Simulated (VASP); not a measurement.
Here is the system:

```
TlCl
1.0
    5.50644     0.00000     0.00000
    0.00000     3.89364     0.00000
    0.00000     0.00000    31.72887
Tl Cl
6 6
Direct
  0.25000   0.00000   0.28523
  0.75000   0.00000   0.36732
  0.25000   0.00000   0.45708
  0.75000   0.00000   0.54292
  0.25000   0.00000   0.63268
  0.75000   0.00000   0.71477
  0.75000   0.50000   0.28564
  0.25000   0.50000   0.36619
  0.75000   0.50000   0.45785
  0.25000   0.50000   0.54215
  0.75000   0.50000   0.63381
  0.25000   0.50000   0.71436
```

All values below come from PBE GGA, VASP's PBE PAW potentials (set 64) (plane waves; VASP 6.6.1). Run with PREC = Normal, 400 eV cut-off, 4×5×1 Γ-centred mesh, Gaussian smearing of 0.050 eV, potentials Tl_d Cl.

Task: What does the run give for the energy per atom (σ→0)?

Result: 
| Item | Value |
|---|---|
| energy per atom (σ→0) | -2.983 eV/atom |

The absolute energy has meaning only against runs of the same code, potentials and settings.

The cell is a thin slab with vacuum, built from TlCl (CsCl type): (110) face.
